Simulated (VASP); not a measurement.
# CaSe2 (Pmmn) in VASP: single point with PBE+D3(BJ)

Aim: the single point of CaSe2 with PBE+D3(BJ).

Everything below comes from runs of VASP 6.6.1. Logs are shortened: lines on timing, memory, paths and dates and some standing lists are left out, and cuts for length are marked.

**1. The cell of the first run**

The structure is orthorhombic, space group Pmmn (No. 59). The conventional cell has a = 3.904 Å, b = 9.908 Å, c = 3.904 Å, α = 90.00°, β = 90.00°, γ = 90.00°. Within 4.0 Å of Ca (site symmetry mm2) lie 10 Se at 3.02 to 3.73 Å and 4 Ca at 3.90 Å. Se (site symmetry m) has 1 Se at 2.46 Å and 4 Ca at 3.02 to 3.03 Å within 3.2 Å.

**2. Single point, PBE+D3(BJ) (atoms displaced along a vibrational mode)**

INCAR reads:

```
PREC = Accurate
ENCUT = 520
EDIFF = 1E-6
ISMEAR = 0
SIGMA = 0.01
LREAL = False
LASPH = True
NELM = 100
ALGO = Normal
ISIF = 2
LWAVE = False
LCHARG = False
GGA = PE
IVDW = 12
NBANDS = 31
```

KPOINTS reads:

```
regular mesh
0
Gamma
  8 8 4
```

POSCAR reads:

```
CaSe2
1.0
    0.0000000000     -3.9042164378      0.0000000000
   -3.9042164378      0.0000000000      0.0000000000
    0.0000000000      0.0000000000     -9.9084675973
Ca Se
2 4
Direct
    0.5000000000      0.4667591346      0.5000000000
    0.0000000000      0.0332408654      0.0000000000
    0.5000000000      0.5358586677      0.1240586513
    1.0000000000      0.9641413323      0.6240586513
    0.0000000000     -0.0358586677      0.3759413487
    0.5000000000      0.5358586677      0.8759413487
```

Potentials or basis: VASP PAW PBE potentials, release 64 (Ca_sv, Se).

Run with:

```sh
$ cat potpaw_PBE.64/Ca_sv/POTCAR potpaw_PBE.64/Se/POTCAR > POTCAR
$ mpirun -np 1 vasp_std > vasp.out
```

OUTCAR:

```text
PREC = Accurate
   ENCUT = 520
   EDIFF = 1E-6
   ISMEAR = 0
   LREAL = False
   LASPH = True
   NELM = 100
   ISIF = 2
   GGA = PE
   IVDW = 12
 IVDW          = 12

 ion  position               nearest neighbor table
   1  0.500  0.467  0.500-
   2  0.000  0.033  0.000-
   3  0.500  0.536  0.124-   6 2.46
   4  0.000  0.964  0.624-   5 2.46
   5  0.000  0.964  0.376-   4 2.46
   6  0.500  0.536  0.876-   3 2.46

  LATTYP: Found a simple tetragonal cell.
 ALAT       =     3.9042164378
 C/A-ratio  =     2.5378889094

  Lattice vectors:

 A1 = (   0.0000000000,  -3.9042164378,   0.0000000000)
 A2 = (  -3.9042164378,   0.0000000000,   0.0000000000)
 A3 = (   0.0000000000,   0.0000000000,  -9.9084675973)

Analysis of symmetry for initial positions (statically):
=====================================================================
 Subroutine PRICEL returns:
 Original cell was already a primitive cell.

 Routine SETGRP: Setting up the symmetry group for a
 simple tetragonal supercell.

 Subroutine GETGRP returns: Found  8 space group operations
 (whereof  4 operations were pure point group operations)
 out of a pool of 16 trial point group operations.

The static configuration has the point symmetry C_2v.
 The point group associated with its full space group is D_2h.

Analysis of symmetry for dynamics (positions and initial velocities):
=====================================================================
 Subroutine PRICEL returns:
 Original cell was already a primitive cell.

 Routine SETGRP: Setting up the symmetry group for a
 simple tetragonal supercell.

 Subroutine GETGRP returns: Found  8 space group operations
 (whereof  4 operations were pure point group operations)
 out of a pool of 16 trial point group operations.

The dynamic configuration has the point symmetry C_2v.
 The point group associated with its full space group is D_2h.

 Subroutine INISYM returns: Found  8 space group operations
 (whereof  4 operations are pure point group operations),
 and found     1 'primitive' translations

----------------------------------------------------------------------------------------

                                     Primitive cell

  volume of cell :     151.0338

  direct lattice vectors                    reciprocal lattice vectors
     0.000000000 -3.904216438  0.000000000     0.000000000 -0.256133341  0.000000000
    -3.904216438  0.000000000  0.000000000    -0.256133341  0.000000000  0.000000000
     0.000000000  0.000000000 -9.908467597     0.000000000  0.000000000 -0.100923780

  length of vectors
     3.904216438  3.904216438  9.908467597     0.256133341  0.256133341  0.100923780

  position of ions in fractional coordinates (direct lattice)
     0.500000000  0.466759135  0.500000000
     0.000000000  0.033240865  0.000000000
     0.500000000  0.535858668  0.124058651
     0.000000000  0.964141332  0.624058651
     0.000000000  0.964141332  0.375941349
     0.500000000  0.535858668  0.875941349

  ion indices of the primitive-cell ions
   primitive index   ion index
                 1           1
                 2           2
                 3           3
                 4           4
                 5           5
                 6           6

----------------------------------------------------------------------------------------

 KPOINTS: regular mesh

Automatic generation of k-mesh.
 Grid dimensions read from file:
 generate k-points for:    8    8    4

 Generating k-lattice:

  Cartesian coordinates                     Fractional coordinates (reciprocal lattice)
     0.000000000 -0.032016668  0.000000000     0.125000000  0.000000000  0.000000000
    -0.032016668  0.000000000  0.000000000     0.000000000  0.125000000  0.000000000
     0.000000000  0.000000000 -0.025230945     0.000000000  0.000000000  0.250000000

  Length of vectors
     0.032016668  0.032016668  0.025230945

  Shift w.r.t. Gamma in fractional coordinates (k-lattice)
     0.000000000  0.000000000  0.000000000

 Subroutine IBZKPT returns following result:
 ===========================================

 Found     75 irreducible k-points:

 Following reciprocal coordinates:
            Coordinates               Weight
  0.000000  0.000000  0.000000      1.000000
  0.125000  0.000000  0.000000      2.000000
  0.000000  0.125000  0.000000      2.000000
  0.250000  0.000000  0.000000      2.000000
  0.000000  0.250000  0.000000      2.000000
  0.375000  0.000000  0.000000      2.000000
[... 16 lines left out ...]
  0.500000  0.375000  0.000000      2.000000
 -0.375000  0.500000  0.000000      2.000000
 [... further k-points ...]
   k-points           NKPTS =     75   k-points in BZ     NKDIM =     75   number of bands    NBANDS=     31
   number of dos      NEDOS =    301   number of ions     NIONS =      6
   total plane-waves  NPLWV =  72000
   dimension x,y,z NGX =    30 NGY =   30 NGZ =   80
   dimension x,y,z NGXF=    60 NGYF=   60 NGZF=  160
   ions per type =               2   4
   NGX,Y,Z   is equivalent  to a cutoff of  12.77, 12.77, 13.42 a.u.
   NGXF,Y,Z  is equivalent  to a cutoff of  25.55, 25.55, 26.85 a.u.
 SYSTEM =  unknown system
   PREC   = accura    normal or accurate (medium, high low for compatibility)
   ISTART =      0    job   : 0-new  1-cont  2-samecut
   ICHARG =      2    charge: 1-file 2-atom 10-const
   ISPIN  =      1    spin polarized calculation?
   LNONCOLLINEAR =      F non collinear calculations
   LSORBIT =      F    spin-orbit coupling
   LASPH  =      T    aspherical Exc in radial PAW
   ENCUT  =  520.0 eV  38.22 Ry    6.18 a.u.   7.26  7.26 18.42*2*pi/ulx,y,z
   NELM   =    100;   NELMIN=  2; NELMDL= -5     # of ELM steps
   EDIFF  = 0.1E-05   stopping-criterion for ELM
   LREAL  =      F    real-space projection
   EDIFFG = 0.1E-04   stopping-criterion for IOM
   NSW    =      0    number of steps for IOM
   IBRION =     -1    ionic relax: 0-MD 1-quasi-New 2-CG
   NFREE  =      0    steps in history (QN), initial steepest desc. (CG)
   ISIF   =      2    stress and relaxation
   ISYM   =      2    0-nonsym 1-usesym 2-fastsym
   POTIM  = 0.5000    time-step for ionic-motion
   TEBEG  =    0.0;   TEEND  =   0.0 temperature during run
   PSTRESS=    0.0 pullay stress
   NELECT =      44.0000    total number of electrons
   NUPDOWN=      -1.0000    fix difference up-down
   EMIN   =  10.00;   EMAX   =-10.00  energy-range for DOS
   EFERMI =   0.00;   METHOD = LEGACY
   ISMEAR =     0;   SIGMA  =   0.01  broadening in eV -4-tet -1-fermi 0-gaus
   EFERMI_NEDOS =   21; number of points for ismear=-14 and -15
   IALGO  =     38    algorithm
   IMIX   =      4    mixing-type and parameters
     AMIX     =   0.40;   BMIX     =  1.00
     AMIX_MAG =   1.60;   BMIX_MAG =  1.00
  volume/ion in A,a.u.               =      25.17       169.87
  Fermi-wavevector in a.u.,A,eV,Ry     =   1.085261  2.050846 16.024833  1.177792
  Thomas-Fermi vector in A             =   2.221371
   LORBIT       =      0    0 simple, 1 ext, 2 COOP (PROOUT), +10 PAW based schemes
   GGA     = PE    functional components
   LHFCALC =     F    Hartree Fock is set to
   AEXX    =    0.0000 exact exchange contribution
   IVDW    =    12    specifies the selected vdW correction
   LEPSILON=     F    determine dielectric tensor
   LRPA    =     F    only Hartree local field effects (RPA)
 non-spin polarized calculation
 Gauss-broadening in eV      SIGMA  =   0.01
  energy-cutoff  :      520.00
  volume of cell :      151.03
 maximum number of plane-waves:      4093
 NGX is ok and might be reduce to    30
   NGX = 15   NGY = 15   NGZ = 37

 number of electron      44.0000006 magnetization

 Free energy of the ion-electron system (eV)
  ---------------------------------------------------
  ext. energy  EPLUGINS =         0.00000000
  ---------------------------------------------------
  free energy    TOTEN  =       -24.76182177 eV

  energy without entropy =      -24.76182177  energy(sigma->0) =      -24.76182177

 E-fermi :   3.7828     XC(G=0):  -9.2755

 val. band max:        3.6958332576   @ k =   0.0000   0.3750   0.0000
 cond. band min:       3.8269640160   @ k =   0.0000   0.0000   0.0000
 fundamental gap:      0.1311307584
 Fermi energy:         3.7828095597

 k-point     1 :       0.0000    0.0000    0.0000
  band No.  band energies     occupation
      1     -37.1999      2.00000
      2     -37.1999      2.00000
      3     -18.2416      2.00000
      4     -18.2340      2.00000
      5     -18.2074      2.00000
      6     -18.2072      2.00000
[... 23 lines left out ...]
     30       7.4933      0.00000
     31       7.7691      0.00000

 k-point     2 :       0.1250    0.0000    0.0000
  band No.  band energies     occupation
      1     -37.1991      2.00000
      2     -37.1990      2.00000
      3     -18.2387      2.00000
      4     -18.2317      2.00000
      5     -18.2268      2.00000
      6     -18.2265      2.00000
[... 23 lines left out ...]
     30       7.6669      0.00000
     31       7.7004      0.00000

 k-point     3 :       0.0000    0.1250    0.0000
  band No.  band energies     occupation
      1     -37.1991      2.00000
      2     -37.1990      2.00000
      3     -18.2387      2.00000
      4     -18.2317      2.00000
      5     -18.2271      2.00000
      6     -18.2267      2.00000
[... 23 lines left out ...]
     30       7.6732      0.00000
     31       7.7016      0.00000

 k-point     4 :       0.2500    0.0000    0.0000
  band No.  band energies     occupation
      1     -37.1970      2.00000
      2     -37.1969      2.00000
      3     -18.2735      2.00000
      4     -18.2735      2.00000
      5     -18.2316      2.00000
      6     -18.2263      2.00000
[... 635 lines left out ...]
     30       8.4776      0.00000
     31       8.4930      0.00000

 k-point    23 :       0.5000    0.3750    0.0000
  band No.  band energies     occupation
      1     -37.1893      2.00000
      2     -37.1893      2.00000
      3     -18.2972      2.00000
      4     -18.2972      2.00000
      5     -18.2762      2.00000
      6     -18.2762      2.00000
[... 23 lines left out ...]
     30       8.6640      0.00000
     31       8.8193      0.00000

 k-point    24 :      -0.3750    0.5000    0.0000
  band No.  band energies     occupation
      1     -37.1893      2.00000
      2     -37.1893      2.00000
      3     -18.2976      2.00000
      4     -18.2973      2.00000
      5     -18.2760      2.00000
      6     -18.2759      2.00000
[... 23 lines left out ...]
     30       8.6641      0.00000
     31       8.8145      0.00000

 [... further k-points ...]

------------------------ aborting loop because EDIFF is reached ----------------------------------------

 Edisp (eV)   -2.11490

 E8    (eV) :    -0.9339

  FORCE on cell =-STRESS in cart. coord.  units (eV):
  Direction    XX          YY          ZZ          XY          YZ          ZX
  --------------------------------------------------------------------------------------
  -------------------------------------------------------------------------------------
  Total       0.22823     0.17471     0.13945     0.00000     0.00000     0.00000
  in kB       2.42113     1.85330     1.47930     0.00000     0.00000     0.00000
  external pressure =        1.92 kB  Pullay stress =        0.00 kB

 VOLUME and BASIS-vectors are now :
 -----------------------------------------------------------------------------
  energy-cutoff  :      520.00
  volume of cell :      151.03
      direct lattice vectors                 reciprocal lattice vectors
     0.000000000 -3.904216438  0.000000000     0.000000000 -0.256133341  0.000000000
    -3.904216438  0.000000000  0.000000000    -0.256133341  0.000000000  0.000000000
     0.000000000  0.000000000 -9.908467597     0.000000000  0.000000000 -0.100923780

 POSITION                                       TOTAL-FORCE (eV/Angst)
 -----------------------------------------------------------------------------------
     -1.82233     -1.95211     -4.95423         0.023222     -0.000000     -0.000000
     -0.12978      0.00000      0.00000        -0.023222     -0.000000     -0.000000
     -2.09211     -1.95211     -1.22923        -0.040093     -0.000000     -0.058557
     -3.76422      0.00000     -6.18346         0.040093     -0.000000     -0.058557
     -3.76422      0.00000     -3.72500         0.040093      0.000000      0.058557
     -2.09211     -1.95211     -8.67924        -0.040093     -0.000000      0.058557
 -----------------------------------------------------------------------------------
    total drift:                                0.000000     -0.000000     -0.000000

  FREE ENERGIE OF THE ION-ELECTRON SYSTEM (eV)
  ---------------------------------------------------
  free  energy   TOTEN  =       -26.8767235717 eV

  energy  without entropy=      -26.8767235717  energy(sigma->0) =      -26.87672357
```

It took 2.6 min on 1 thread of Intel Xeon 6975P-C (Granite Rapids), shared host; peak memory 0.45 GiB.

What came out:

| Quantity | Value |
| --- | --- |
| Free energy | -26.8767 eV |
| Pressure | 0.2 GPa |
| Largest force | 0.071 eV/Å |
| Band gap on the k mesh | 0.13 eV (least direct gap 0.41 eV) |
| Dispersion energy per atom | -0.352 eV |

Forces on the atoms (eV/Å):
```
Ca   0.023  0.000  0.000
Ca  -0.023  0.000  0.000
Se  -0.040  0.000 -0.059
Se   0.040  0.000 -0.059
Se   0.040  0.000  0.059
Se  -0.040  0.000  0.059
```

Levels at points of the mesh, in eV from the valence-band top:
```
           k point  band 18  band 19  band 20  band 21  band 22  band 23  band 24  band 25  band 26  band 27
(0.00, 0.00, 0.00)    -1.95    -1.32    -1.27    -0.36    -0.28     0.13     1.16     1.36     1.78     2.46
(0.50, 0.00, 0.00)    -2.71    -2.57    -2.57    -0.19    -0.19     1.48     1.48     3.02     3.02     3.80
(0.00, 0.50, 0.00)    -2.68    -2.65    -2.42    -0.36    -0.03     1.31     1.60     2.81     3.20     3.77
(0.50, 0.50, 0.00)    -3.51    -3.28    -3.28    -1.88    -1.88     1.19     1.19     3.15     3.15     4.95
(0.00, 0.00, 0.50)    -2.33    -0.74    -0.74    -0.72    -0.72     0.80     0.80     1.26     1.26     3.58
(0.50, 0.00, 0.50)    -2.72    -1.81    -1.81    -0.19    -0.19     0.67     0.67     3.25     3.25     3.73
(0.00, 0.50, 0.50)    -2.72    -1.86    -1.86    -0.19    -0.19     0.69     0.69     3.23     3.23     3.74
(0.50, 0.50, 0.50)    -4.06    -2.43    -2.43    -2.38    -2.38     0.74     0.74     4.36     4.36     4.90
```

Caveat: the cell differs from its parent crystal (atoms displaced along a vibrational mode). A k mesh can miss the band edges.
